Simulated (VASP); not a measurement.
Calculation: PBEsol GGA, VASP's PBE PAW potentials (set 64) (plane waves; VASP).

The input files of a VASP run:

KPOINTS:
```
Regular mesh
0
gamma
  7 7 7
```

File POSCAR:
```
AlFe
1
    2.8455100000     0.0000000000     0.0000000000
    0.0000000000     2.8455100000     0.0000000000
    0.0000000000     0.0000000000     2.8455100000
Al Fe
1 1
Direct
 -0.0031850000  -0.0147630000  -0.0027520000
  0.5031850000   0.5147630000   0.5027520000
```

INCAR:
```
# general
SYSTEM   =  AlFe
PREC     =  Accurate
ENCUT    =  300
LREAL    =  .False.
LASPH    =  .True.

# electronic loop
EDIFF    =  1E-6
NELM     =  100
ALGO     =  Normal
LMAXMIX  =  4

# smearing
ISMEAR   =  0
SIGMA    =  0.1

# functional
GGA      =  PS

# spin
ISPIN    =  2

# ions
ISIF     =  2

# output
LWAVE    =  .False.
LCHARG   =  .False.
LORBIT   =  11
```

POTCAR, in this order: Al Fe (PBE.64 set). Program: vasp_std. The INCAR's line for the spin-polarised start is left out here.

Output

File OSZICAR:
```
       N       E                     dE             d eps       ncg     rms          rms(c)
DAV:   1     0.208032240317E+02    0.20803E+02   -0.32673E+03  7920   0.619E+02
DAV:   2    -0.140705422614E+02   -0.34874E+02   -0.32021E+02  7691   0.139E+02
DAV:   3    -0.148418331850E+02   -0.77129E+00   -0.76175E+00  9088   0.254E+01
DAV:   4    -0.148513928951E+02   -0.95597E-02   -0.95555E-02  8485   0.264E+00
DAV:   5    -0.148516113108E+02   -0.21842E-03   -0.21841E-03  9031   0.423E-01    0.159E+01
DAV:   6    -0.160726538801E+02   -0.12210E+01   -0.42451E+01  9003   0.929E+01    0.149E+01
DAV:   7    -0.137311728926E+02    0.23415E+01   -0.21902E+01  8993   0.587E+01    0.375E+00
DAV:   8    -0.137118224175E+02    0.19350E-01   -0.34441E-01  8960   0.599E+00    0.185E+00
DAV:   9    -0.137051116290E+02    0.67108E-02   -0.26463E-02  9712   0.181E+00    0.115E+00
DAV:  10    -0.137022375768E+02    0.28741E-02   -0.58325E-03  8962   0.716E-01    0.316E-01
DAV:  11    -0.137022117492E+02    0.25828E-04   -0.12048E-03  8902   0.382E-01    0.134E-01
DAV:  12    -0.137022046522E+02    0.70970E-05   -0.98566E-05  9354   0.115E-01    0.574E-02
DAV:  13    -0.137021973562E+02    0.72960E-05   -0.14611E-05  8645   0.419E-02    0.160E-02
DAV:  14    -0.137022005706E+02   -0.32144E-05   -0.42732E-06  4763   0.281E-02    0.608E-03
DAV:  15    -0.137022007167E+02   -0.14602E-06   -0.50719E-07  3994   0.856E-03
   1 F= -.13702201E+02 E0= -.13695806E+02  d E =-.127899E-01  mag=     0.6335
```

### OUTCAR
```
------------------------ aborting loop because EDIFF is reached ----------------------------------------
  FORCE on cell =-STRESS in cart. coord.  units (eV):
  Direction    XX          YY          ZZ          XY          YZ          ZX
  --------------------------------------------------------------------------------------
  Total        0.1327647      0.0349371      0.1340198      0.0375760      0.0324676      0.0072675
  in kB        9.2323640      2.4295000      9.3196397      2.6130104      2.2577755      0.5053795
  external PRESSURE =       6.9938346 kB  Pullay stress =       0.0000000 kB
  volume of cell :       23.04
      direct lattice vectors                 reciprocal lattice vectors
     2.845510000  0.000000000  0.000000000     0.351430851  0.000000000  0.000000000
     0.000000000  2.845510000  0.000000000     0.000000000  0.351430851  0.000000000
     0.000000000  0.000000000  2.845510000     0.000000000  0.000000000  0.351430851
 POSITION                                       TOTAL-FORCE (eV/Angst)
 -----------------------------------------------------------------------------------
      2.83645      2.80350      2.83768         0.161350      0.730453      0.139445
      1.43182      1.46476      1.43059        -0.161350     -0.730453     -0.139445
 -----------------------------------------------------------------------------------
    total drift:                               -0.000578     -0.000004     -0.000485
  FREE ENERGIE OF THE ION-ELECTRON SYSTEM (eV)
  ---------------------------------------------------
  free  energy   TOTEN  =       -13.7022007167 eV

  energy  without entropy=      -13.6894107667  energy(sigma->0) =      -13.69580574

 total charge

# of ion       s       p       d       tot
------------------------------------------
    1        0.406   0.458   0.000   0.864
    2        0.447   0.528   6.512   7.488
--------------------------------------------------
tot          0.853   0.987   6.512   8.352

 magnetization (x)

# of ion       s       p       d       tot
------------------------------------------
    1       -0.007  -0.014   0.000  -0.020
    2       -0.001   0.006   0.660   0.665
--------------------------------------------------
tot         -0.008  -0.007   0.660   0.645
```
(Selected blocks of OUTCAR.)

### OUTCAR
```
 val. band max:        8.1951482613   @ k =   0.1429   0.1429   0.1429

 cond. band min:       8.2294800274   @ k =   0.4286   0.4286   0.1429


 Fermi energy:         8.2238922932

 spin component 1

 k-point     1 :       0.0000    0.0000    0.0000
  band No.  band energies     occupation
      1      -2.3655      1.00000
      2       5.5817      1.00000
      3       5.5880      1.00000
      4       7.9126      0.99999
      5       7.9133      0.99999
      6       7.9161      0.99999
      7      14.7489      0.00000
      8      14.7549      0.00000
      9      14.7650      0.00000
     10      17.7334      0.00000
     11      17.7396      0.00000

 k-point     2 :       0.1429    0.0000    0.0000
  band No.  band energies     occupation
      1      -1.9755      1.00000
      2       5.5298      1.00000
      3       5.6998      1.00000
      4       7.6931      1.00000
      5       7.6939      1.00000
      6       7.9375      0.99997
      7      12.4191      0.00000
      8      15.3025      0.00000
      9      15.3205      0.00000
     10      17.6325      0.00000
     11      19.7863      0.00000

 k-point     3 :       0.0000    0.1429    0.0000
  band No.  band energies     occupation
      1      -1.9758      1.00000
      2       5.5334      1.00000
      3       5.6951      1.00000
      4       7.6928      1.00000
      5       7.6930      1.00000
      6       7.9398      0.99997
      7      12.4260      0.00000
      8      15.3026      0.00000
      9      15.3056      0.00000
     10      17.6287      0.00000
     11      19.8077      0.00000

 k-point     4 :       0.0000    0.0000    0.1429
  band No.  band energies     occupation
      1      -1.9755      1.00000
      2       5.5297      1.00000
      3       5.6999      1.00000
      4       7.6930      1.00000
      5       7.6940      1.00000
      6       7.9375      0.99997
      7      12.4190      0.00000
...
```

At this cut-off the stress carries a Pulay error, which pulls relaxed volumes low. The run has a spin-polarised start. The cell is a metal: the "val. band max" and "cond. band min" are only the mesh's nearest levels below and above the Fermi energy, not the edges of a gap.

The structure comes from a computed database's AlFe entry; how it stands against other phases isn't given here. The cell was not relaxed at this level, atoms are displaced from their ideal sites. The k-mesh is coarse (spacing up to 0.32 per Å, 2π included), so the numbers may not be converged in it. The run is one of a series of settings (GGA = PS against the base run), some of them coarse on purpose.
